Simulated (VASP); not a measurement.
# A VASP study of BeSb (vdW-DF-cx): structure first, properties next

What structure does BeSb take at this level, and what are its properties? The steps: full relaxation (vdW-DF-cx), second relaxation, density, ELF and potential (vdW-DF-cx), bands along the symmetry lines (vdW-DF-cx), total and projected DOS (vdW-DF-cx), independent-particle dielectric function (vdW-DF-cx), band structure (TB-mBJ), vibrations at Γ (vdW-DF-cx) and bands along the symmetry lines (vdW-DF-cx + SOC). The cell is invented: it takes the structure of COD entry 9008631, EuN (space group 225 there), with all of its atoms replaced by other elements, volume scaled by an estimate. It may not be a known or stable phase.

Method: vdW-DF-cx; plane waves and PAW (Sb, Be), in the first sound run; inputs show where later runs differ, in VASP 6.6.1.

Most raw output is cut from this account.

## Step 1: Set-up

Before any relaxation, the start is as follows. Symmetry: Fm-3m, No. 225, cubic system. Conventional cell: a = 4.962 Å, b = 4.962 Å, c = 4.962 Å, α = 90.00°, β = 90.00°, γ = 90.00°. Nearest to Sb lie 6 Be at 2.48 Å. Nearest to Be lie 6 Sb at 2.48 Å. It derives from EuN. it takes the structure of COD entry 9008631, EuN (space group 225 there), with all of its atoms replaced by other elements, volume scaled by an estimate. Farther neighbours are not listed.

As a file:

```xyz
2
Lattice="0.0000 2.4809 2.4809 2.4809 0.0000 2.4809 2.4809 2.4809 0.0000" Properties=species:S:1:pos:R:3 pbc="T T T"
Sb    2.4809    2.4809    2.4809
Be    0.0000    0.0000    0.0000
```

## Step 2: Full relaxation (vdW-DF-cx)

The start need not lie at this functional's minimum. ISIF = 3 frees volume, shape and positions, and EDIFFG sets the threshold on forces and stress at which the search stops. vdW-DF-cx takes its exchange from the same plasmon model as its correlation. LUSE_VDW switches on a nonlocal correlation term for dispersion.

INCAR

```
SYSTEM = BeSb
PREC = Accurate
ENCUT = 400
EDIFF = 1E-06
NELM = 100
ISMEAR = -1
SIGMA = 0.05
LREAL = .FALSE.
ALGO = Normal
GGA = CX
AGGAC = 0
LUSE_VDW = .TRUE.
LASPH = .TRUE.
LORBIT = 11
LWAVE = .FALSE.
LCHARG = .FALSE.
IBRION = 2
NSW = 60
ISIF = 3
EDIFFG = -0.01
```

POSCAR

```
BeSb
1.0
    0.0000000000      2.4809160000      2.4809160000
    2.4809160000      0.0000000000      2.4809160000
    2.4809160000      2.4809160000      0.0000000000
Sb Be
1 1
Direct
    0.5000000000      0.5000000000      0.5000000000
    0.0000000000      0.0000000000      0.0000000000
```

KPOINTS

```
Automatic mesh
0
Gamma
8 8 8
0 0 0
```

PAW data sets: Sb and Be (PBE family, release 64).

Command:

```sh
$ mpirun -np 1 vasp_std
```

Run time: 83 s. Hardware: 1 MPI rank of Intel Xeon Platinum 8488C (Sapphire Rapids), shared host; peak memory 0.26 GiB.

This run has no spin polarisation. Its electron count is odd, so without a moment it is a metal by construction. The k-mesh is coarse for a metal. The PAW data sets were made with PBE, which is usual practice but a small mismatch for other functionals. After so large a change of volume the plane waves of the start cell no longer fit, so the final stress carries a basis-set error. The run keeps the 48 symmetry operations of its start, so it cannot find a distortion of lower symmetry.

The steps of the relaxation:

| step | energy less that of the first step (eV) | largest force (eV/Å) | pressure (GPa) | volume (Å³) |
| --- | --- | --- | --- | --- |
| 1 | 0.0000 | 0.0000 | 16.59 | 30.54 |
| 2 | -0.2061 | 0.0000 | -4.03 | 38.08 |
| 3 | -0.2362 | 0.0000 | 0.10 | 35.75 |
| 4 | -0.2362 | 0.0000 | -0.12 | 35.86 |
| 5 | -0.2362 | 0.0000 | 0.00 | 35.79 |

| conventional cell, symmetrised | before | after | change |
| --- | --- | --- | --- |
| a (Å) | 4.962 | 5.231 | +5.4 % |
| b (Å) | 4.962 | 5.231 | +5.4 % |
| c (Å) | 4.962 | 5.231 | +5.4 % |
| volume (Å³/atom) | 15.27 | 17.90 | +17.2 % |

The relaxed structure:

```xyz
2
Lattice="0.0000 2.6157 2.6157 2.6157 0.0000 2.6157 2.6157 2.6157 0.0000" Properties=species:S:1:pos:R:3 pbc="T T T"
Sb    2.6157    2.6157    2.6157
Be    0.0000    0.0000    0.0000
```

This step gave:

| Property | Result |
| --- | --- |
| electrons | 7 |
| bands | 7 |
| irreducible k-points | 29 |
| symmetry operations | 48 |
| free energy (TOTEN) | -5.010 eV |
| energy at zero smearing | -5.007 eV |
| Fermi energy | 7.6 eV |
| pressure | -0.001318 GPa |
| metallic | yes |
| SCF cycles over all ionic steps | 33 |

It ends with forces that vanish by symmetry and a pressure of 0.00 GPa.

## Step 3: Second relaxation

The basis stayed that of the start cell while the cell moved. A rerun from the cell reached resets it; the error of the finite cutoff stays. The mesh changes with the cell too.

INCAR is that of step 2.

POSCAR

```
BeSb
1.0
    0.0000000000      2.6157394741      2.6157394741
    2.6157394741      0.0000000000      2.6157394741
    2.6157394741      2.6157394741      0.0000000000
Sb Be
1 1
Direct
    0.5000000000      0.5000000000      0.5000000000
    0.0000000000      0.0000000000      0.0000000000
```

KPOINTS

```
Automatic mesh
0
Gamma
7 7 7
0 0 0
```

Command:

```sh
$ mpirun -np 1 vasp_std
```

Wall time 34 s (1 MPI rank); peak memory 0.26 GiB.

Little changed from the start: no atom moved by 0.005 Å and no cell edge by 0.1 %.

Numbers from this step:

- irreducible k-points: 20
- free energy (TOTEN): -4.984 eV
- energy at zero smearing: -4.980 eV
- Fermi energy: 7.524 eV
- pressure: 0.08786 GPa
- SCF cycles over all ionic steps: 11

It ends with forces that vanish by symmetry and a pressure of 0.09 GPa. The volume moved by under 0.01 %: the run met its threshold at the first step.

## Step 4: Density, ELF and potential (vdW-DF-cx)

The relaxed cell gets a fresh self-consistent run, on a basis set for its own volume, to fix the density and to check the remaining stress.

Edit INCAR of step 3 so:

```diff
@@ -15,6 +15,5 @@
 LWAVE = .FALSE.
-LCHARG = .FALSE.
-IBRION = 2
-NSW = 60
-ISIF = 3
-EDIFFG = -0.01
+LCHARG = .TRUE.
+ISIF = 2
+LELF = .TRUE.
+LVHAR = .TRUE.
```

POSCAR is that of step 3.

KPOINTS is that of step 3.

Command:

```sh
$ mpirun -np 1 vasp_std
```

Run time: 21 s. Hardware: 1 MPI rank; peak memory 0.26 GiB.

This step gave:

```
SCF cycles : 11
```

Valence electrons inside each PAW sphere by angular momentum. Sphere charges, by row:

| atom | s (e) | p (e) | d (e) | tot (e) |
| --- | --- | --- | --- | --- |
| Sb1 | 1.157 | 1.268 | 0.041 | 2.466 |
| Be2 | 0.375 | 0.519 | 0 | 0.894 |

Valence density in the ac plane of the conventional cell at fractional y = 0.000, with atoms of Sb and Be within 0.2 Å of it. It is the smooth field of the valence electrons, not physical close to the nuclei.

Values in e/Å³, 14 rows by 14 columns, each cell a mean:
```
 0.12  0.18  0.22  0.26  0.36  0.32  0.00 -0.11  0.20  0.38  0.30  0.23  0.20  0.15
 0.21  0.20  0.18  0.20  0.28  0.36  0.32  0.30  0.35  0.33  0.23  0.18  0.19  0.20
 0.24  0.20  0.16  0.15  0.19  0.28  0.36  0.38  0.32  0.23  0.16  0.15  0.18  0.23
 0.32  0.26  0.18  0.14  0.15  0.20  0.26  0.28  0.23  0.16  0.13  0.16  0.23  0.30
 0.39  0.36  0.27  0.18  0.16  0.18  0.22  0.23  0.20  0.16  0.16  0.23  0.33  0.38
 0.14  0.30  0.36  0.26  0.20  0.20  0.18  0.18  0.19  0.20  0.23  0.32  0.35  0.20
-0.25  0.14  0.39  0.32  0.24  0.21  0.12  0.08  0.18  0.23  0.28  0.38  0.30 -0.11
-0.11  0.20  0.38  0.30  0.23  0.20  0.15  0.12  0.18  0.22  0.26  0.36  0.32  0.00
 0.30  0.35  0.33  0.23  0.18  0.19  0.20  0.21  0.20  0.18  0.20  0.28  0.36  0.32
 0.38  0.32  0.23  0.16  0.15  0.18  0.23  0.24  0.20  0.16  0.15  0.19  0.28  0.36
 0.28  0.23  0.16  0.13  0.16  0.23  0.30  0.32  0.26  0.18  0.14  0.15  0.20  0.26
 0.23  0.20  0.16  0.16  0.23  0.33  0.38  0.39  0.36  0.27  0.18  0.16  0.18  0.22
 0.18  0.19  0.20  0.23  0.32  0.35  0.20  0.14  0.30  0.36  0.26  0.20  0.20  0.18
 0.08  0.18  0.23  0.28  0.38  0.30 -0.11 -0.25  0.14  0.39  0.32  0.24  0.21  0.12
```
Columns run along a (5.2 Å), rows up along c (5.2 Å), edges of the conventional cell, whose origin can differ from the input's. Atoms in or near the plane, at fractional coordinates: Sb at (0.50, 0.00), Sb at (0.00, 0.50), Be at (0.00, 0.00), Be at (0.50, 0.50).

Electrostatic potential energy in the ac plane of the conventional cell at fractional y = 0.000, with atoms of Sb and Be within 0.2 Å of it. With pseudopotentials it is smooth inside the atoms' cores, unlike the true potential.

Ten even steps from '_' (-90 eV) to '@' (2 eV), each cell a mean:
```
++##@@@@%%--____..**@@@@%%++
##%%@@@@@@**----++%%@@@@@@%%
@@@@@@@@@@@@%%##%%@@@@@@@@@@
@@@@@@@@@@@@@@@@@@@@@@@@@@@@
**##@@@@@@@@@@@@@@@@@@@@%%**
..--##@@@@%%##**%%@@@@%%++..
__..**@@@@##++****@@@@##--__
__..**@@@@%%++++##@@@@%%--__
--++%%@@@@@@%%##%%@@@@@@**--
##%%@@@@@@@@@@@@@@@@@@@@@@%%
@@@@@@@@@@@@@@@@@@@@@@@@@@@@
@@@@@@@@@@%%****##@@@@@@@@@@
**%%@@@@%%++....--##@@@@%%##
****@@@@##--____..**@@@@##++
```
Columns run along a (5.2 Å; values clipped at the 3rd and 97th percentile), rows up along c (5.2 Å), edges of the conventional cell, whose origin can differ from the input's. Atoms in or near the plane, at fractional coordinates: Sb at (0.50, 0.00), Sb at (0.00, 0.50), Be at (0.00, 0.00), Be at (0.50, 0.50).

ELF in the ac plane of the conventional cell at fractional y = 0.000, with atoms of Sb and Be within 0.2 Å of it. It is the smooth field of the valence electrons, not physical close to the nuclei.

Ten even steps from '0' (0.03) to '9' (0.83), each cell a mean:
```
02689977899741
45568999997554
87446899974457
98534689753479
99854567645799
89987522367998
68998400279997
78997410268997
99975544556899
99744578744689
97534799853468
76457999985456
23679988998752
02799976899840
```
Columns run along a (5.2 Å), rows up along c (5.2 Å), edges of the conventional cell, whose origin can differ from the input's. Atoms in or near the plane, at fractional coordinates: Sb at (0.50, 0.00), Sb at (0.00, 0.50), Be at (0.00, 0.00), Be at (0.50, 0.50).

In this run the pressure is 0.09 GPa, small enough to go on.

## Step 5: Bands along the symmetry lines (vdW-DF-cx)

Levels along the symmetry lines show where the bands peak and cross; KPOINTS_OPT computes them in the converged potential.

Edit INCAR of step 4 so:

```diff
@@ -15,5 +15,2 @@
 LWAVE = .FALSE.
-LCHARG = .TRUE.
-ISIF = 2
-LELF = .TRUE.
-LVHAR = .TRUE.
+LCHARG = .FALSE.
```

POSCAR is that of step 4.

KPOINTS is that of step 4.

KPOINTS_OPT

```
Line mode
16
Line-mode
Reciprocal
  0.00000000   0.00000000   0.00000000 GAMMA
  0.50000000   0.00000000   0.50000000 X

  0.50000000   0.00000000   0.50000000 X
  0.50000000   0.25000000   0.75000000 W

  0.50000000   0.25000000   0.75000000 W
  0.37500000   0.37500000   0.75000000 K

  0.37500000   0.37500000   0.75000000 K
  0.00000000   0.00000000   0.00000000 GAMMA

  0.00000000   0.00000000   0.00000000 GAMMA
  0.50000000   0.50000000   0.50000000 L

  0.50000000   0.50000000   0.50000000 L
  0.62500000   0.25000000   0.62500000 U

  0.62500000   0.25000000   0.62500000 U
  0.50000000   0.25000000   0.75000000 W

  0.50000000   0.25000000   0.75000000 W
  0.50000000   0.50000000   0.50000000 L

  0.50000000   0.50000000   0.50000000 L
  0.37500000   0.37500000   0.75000000 K

  0.62500000   0.25000000   0.62500000 U
  0.50000000   0.00000000   0.50000000 X
```

Command:

```sh
$ mpirun -np 1 vasp_std
```

Wall time 27 s (1 MPI rank); peak memory 0.26 GiB.

Spin-orbit coupling is off here; with elements this heavy it splits and shifts levels by tenths of an eV or more.

The electronic bands at the labelled points (eV, zero at the Fermi level; # counts the bands kept):

| point | #1 | #2 | #3 | #4 | #5 |
| --- | --- | --- | --- | --- | --- |
| Γ | -12.23 | 1.30 | 1.30 | 1.30 | 5.94 |
| 0.47 of the way | -11.16 | -0.85 | -0.60 | -0.60 | 2.01 |
| X | -8.32 | -5.57 | -2.03 | -2.03 | 0.08 |
| 0.47 of the way | -8.27 | -5.28 | -2.86 | -2.82 | 1.63 |
| W | -8.20 | -4.28 | -4.28 | -3.47 | 4.53 |
| 0.47 of the way | -8.30 | -4.73 | -4.24 | -2.53 | 3.07 |
| K | -8.38 | -4.91 | -4.37 | -1.27 | 1.58 |
| 0.47 of the way | -10.70 | -3.12 | -1.96 | 2.02 | 3.57 |
| Γ | -12.23 | 1.30 | 1.30 | 1.30 | 5.94 |
| 0.53 of the way | -11.20 | -3.16 | 1.26 | 1.26 | 4.69 |
| L | -9.58 | -6.35 | 1.61 | 1.61 | 2.93 |
| 0.53 of the way | -9.12 | -5.83 | -2.03 | -0.14 | 2.42 |
| U | -8.38 | -4.91 | -4.37 | -1.27 | 1.58 |
| 0.47 of the way | -8.31 | -4.77 | -4.27 | -2.31 | 2.80 |
| W | -8.20 | -4.28 | -4.28 | -3.47 | 4.53 |
| 0.53 of the way | -9.11 | -5.82 | -1.80 | -0.80 | 3.81 |
| L | -9.58 | -6.35 | 1.61 | 1.61 | 2.93 |
| 0.53 of the way | -9.12 | -5.83 | -2.03 | -0.14 | 2.42 |
| K | -8.38 | -4.91 | -4.37 | -1.27 | 1.58 |
| jump to U | -8.38 | -4.91 | -4.37 | -1.27 | 1.58 |
| 0.53 of the way | -8.30 | -5.43 | -2.99 | -1.87 | 0.75 |
| X | -8.32 | -5.57 | -2.03 | -2.03 | 0.08 |

Of the projections kept (Sb, Be), the largest for each band there; the rest of the weight can lie on other orbitals:

| point | #1 | #2 | #3 | #4 | #5 |
| --- | --- | --- | --- | --- | --- |
| Γ | Sb 0.82 | Sb 0.60 | Sb 0.60 | Sb 0.60 | Sb 0.50 |
| X | Sb 0.94 | Sb 0.68 | Sb 0.64 | Sb 0.64 | Be 0.72 |
| W | Sb 0.96 | Sb 0.67 | Sb 0.67 | Be 0.57 | Be 0.72 |
| K | Sb 0.95 | Sb 0.67 | Sb 0.52 | Sb 0.66 | Be 0.63 |
| Γ | Sb 0.82 | Sb 0.60 | Sb 0.60 | Sb 0.60 | Sb 0.50 |
| L | Sb 0.91 | Sb 0.54 | Sb 1.00 | Sb 1.00 | Be 0.82 |

There is no gap at this level.

## Step 6: Total and projected DOS (vdW-DF-cx)

Here the states are counted by energy and projected on the atoms. The mesh is finer than in the run before.

Edit INCAR of step 5 so:

```diff
@@ -5,3 +5,3 @@
 NELM = 100
-ISMEAR = -1
+ISMEAR = -5
 SIGMA = 0.05
@@ -16 +16,2 @@
 LCHARG = .FALSE.
+NEDOS = 2001
```

POSCAR is that of step 5.

KPOINTS

```
Automatic mesh
0
Gamma
11 11 11
0 0 0
```

Command:

```sh
$ mpirun -np 1 vasp_std
```

The job ended after 30 s (1 MPI rank; peak memory 0.27 GiB).

With tetrahedra the forces and stress of a metal are not exact derivatives of the energy.

Numbers from this step:

* SCF cycles: 12
* irreducible k-points: 56
* free energy (TOTEN): -5.003 eV
* Fermi energy: 7.630 eV
* pressure: 0.04083 GPa
* DOS at the Fermi level: 0.7076 states/eV/cell

The density of states has structure finer than the step of the table below, so its rows give means over 1 eV, whole bins alone (the curve runs from -12.0 to 4.58 eV). Peaks (eV: height): total -5.2: 2.32, -5.1: 1.39, -2.1: 1.21, 2.9: 1.70; Sb p -5.2: 0.535, -5.1: 0.310, -2.1: 0.320, 1.2: 0.289; Be p -5.2: 0.205, -2.1: 0.148, 2.9: 0.492; Be s -5.0: 0.116, -4.1: 0.0615, -3.1: 0.072, 2.9: 0.102; Sb s -8.6: 0.585.

States under -12.0 eV and over 4.6 eV are left out. Density of states against energy, zero at the Fermi level; means over each step; values in states/eV/cell:

| energy (eV) | total | Sb p | Be p | Be s | Sb s | Sb d |
| --- | --- | --- | --- | --- | --- | --- |
| -11 | 0.353 | 0.00550 | 0.00623 | 0.0214 | 0.149 | 2.4e-5 |
| -10 | 0.632 | 0.0101 | 0.0197 | 0.0208 | 0.297 | 5.2e-4 |
| -9 | 0.802 | 0.00859 | 0.0247 | 0.0119 | 0.433 | 7.9e-4 |
| -8 | 0.0739 | 2.9e-4 | 0.00157 | 8.8e-4 | 0.0438 | 6.9e-5 |
| -7 | 0 | 0 | 0 | 0 | 0 | 0 |
| -6 | 0.274 | 0.0583 | 0.00570 | 0.0416 | 0.00643 | 5.0e-4 |
| -5 | 1.01 | 0.224 | 0.0605 | 0.0880 | 0.0454 | 0.00281 |
| -4 | 0.660 | 0.150 | 0.0449 | 0.0530 | 0.0411 | 0.00343 |
| -3 | 0.800 | 0.192 | 0.0723 | 0.0531 | 0.0336 | 0.00671 |
| -2 | 1.04 | 0.271 | 0.122 | 0.0439 | 0.0263 | 0.0101 |
| -1 | 0.897 | 0.252 | 0.116 | 0.0247 | 0.0175 | 0.0112 |
| 0 | 0.729 | 0.222 | 0.0914 | 0.0171 | 0.0151 | 0.0107 |
| 1 | 0.766 | 0.219 | 0.0832 | 0.0563 | 0.0260 | 0.0172 |
| 2 | 0.594 | 0.0743 | 0.101 | 0.0794 | 0.0262 | 0.0314 |
| 3 | 1.04 | 0.0669 | 0.279 | 0.0780 | 0.0390 | 0.0733 |
| 4 | 0.644 | 0.0652 | 0.149 | 0.0207 | 0.0162 | 0.0526 |

The finer mesh and the other smearing move the Fermi level by +0.11 eV from the 7×7×7 run, one measure of the sampling error in the zero of the bands above. Of the states within 0.3 eV of the Fermi level, the largest shares in the PAW spheres are Sb p 31 % and Be p 13 %. The rest lies in smaller channels or between the spheres.

## Step 7: Independent-particle dielectric function (vdW-DF-cx)

LOPTICS sums transitions from filled to empty bands. NBANDS is raised for it.

Edit INCAR of step 6 so:

```diff
@@ -5,3 +5,3 @@
 NELM = 100
-ISMEAR = -5
+ISMEAR = -1
 SIGMA = 0.05
@@ -16,2 +16,5 @@
 LCHARG = .FALSE.
-NEDOS = 2001
+LOPTICS = .TRUE.
+NEDOS = 1500
+CSHIFT = 0.1
+NBANDS = 19
```

POSCAR is that of step 6.

KPOINTS is that of step 6.

Command:

```sh
$ mpirun -np 1 vasp_std
```

Run time: 29 s. Hardware: 1 MPI rank; peak memory 0.28 GiB.

These are independent-particle spectra without excitons or local fields, and fine structure depends on the mesh and on CSHIFT. The intraband (Drude) part is not in this spectrum.

Numbers from this step:

- SCF cycles: 11
- bands: 19
- free energy (TOTEN): -5.010 eV
- energy at zero smearing: -5.008 eV
- Fermi energy: 7.673 eV
- pressure: 0.2617 GPa

The imaginary dielectric function, xx has structure finer than the step of the table below, so its rows give means over 0.5 eV, whole bins alone (the curve runs from 0 to 25.0 eV). Peaks (eV: height): 0.13: 23.1, 0.63: 41.4, 2.63: 46.3, 4.26: 13.3.

The imaginary dielectric function, xx by photon energy; means over each step:

| photon energy (eV) | imaginary dielectric function, xx |
| --- | --- |
| 0.5 | 26.0 |
| 1.0 | 13.1 |
| 1.5 | 4.14 |
| 2.0 | 10.0 |
| 2.5 | 36.0 |
| 3.0 | 19.1 |
| 3.5 | 7.83 |
| 4.0 | 9.71 |
| 4.5 | 7.56 |
| 5.0 | 2.38 |
| 5.5 | 3.78 |
| 6.0 | 4.10 |
| 6.5 | 3.51 |
| 7.0 | 3.83 |
| 7.5 | 2.07 |
| 8.0 | 2.02 |
| 8.5 | 1.53 |
| 9.0 | 1.15 |
| 9.5 | 1.08 |
| 10.0 | 1.33 |
| 10.5 | 0.841 |
| 11.0 | 0.615 |
| 11.5 | 0.601 |
| 12.0 | 0.513 |
| 12.5 | 0.462 |
| 13.0 | 0.530 |
| 13.5 | 0.484 |
| 14.0 | 0.267 |
| 14.5 | 0.246 |
| 15.0 | 0.232 |
| 15.5 | 0.158 |
| 16.0 | 0.222 |
| 16.5 | 0.244 |
| 17.0 | 0.128 |
| 17.5 | 0.107 |
| 18.0 | 0.113 |
| 18.5 | 0.114 |
| 19.0 | 0.118 |
| 19.5 | 0.0916 |
| 20.0 | 0.0681 |
| 20.5 | 0.0535 |
| 21.0 | 0.0454 |
| 21.5 | 0.0455 |
| 22.0 | 0.0425 |
| 22.5 | 0.0353 |
| 23.0 | 0.0306 |
| 23.5 | 0.0311 |
| 24.0 | 0.0330 |
| 24.5 | 0.0291 |

Real dielectric function, xx against photon energy:

photon energy (eV), real dielectric function, xx and a bar from the least value:
```
        0       65.2 ##############################
        1        1.9 #######
        2       23.9 ###############
        3      -17.0 
        4        1.2 #######
        5       -3.0 #####
        6       -2.7 #####
        7       -3.4 #####
        8       -2.0 #####
        9       -1.3 ######
       10       -1.0 ######
       11       -0.7 ######
       12       -0.4 ######
       13       -0.2 ######
       14       -0.2 ######
       15        0.0 ######
       16        0.2 ######
       17        0.2 ######
       18        0.4 ######
       19        0.4 ######
       20        0.4 ######
       21        0.5 ######
       22        0.6 ######
       23        0.6 ######
       24        0.6 ######
```

(Continued in part 2 of 2.)

[Lines on the potential files, build, host, timing and source positions are cut from VASP's logs without a mark.]

[Logs are printed without paths, hosts, clocks, repeated set-up lines and the standing remarks that a program may print on its own settings, such as how far it seeks lower states.]

[Hosts, paths, dates, database ids (printed as entryN), source tags and the programs' standing remarks are cut or masked in the printed files.]

[A measured line is paired with the nearest computed mode of its activity, which favours agreement.]

[In band tables of VASP the shares of atoms and orbitals are scaled to a sum of 1 inside the atoms' spheres.]
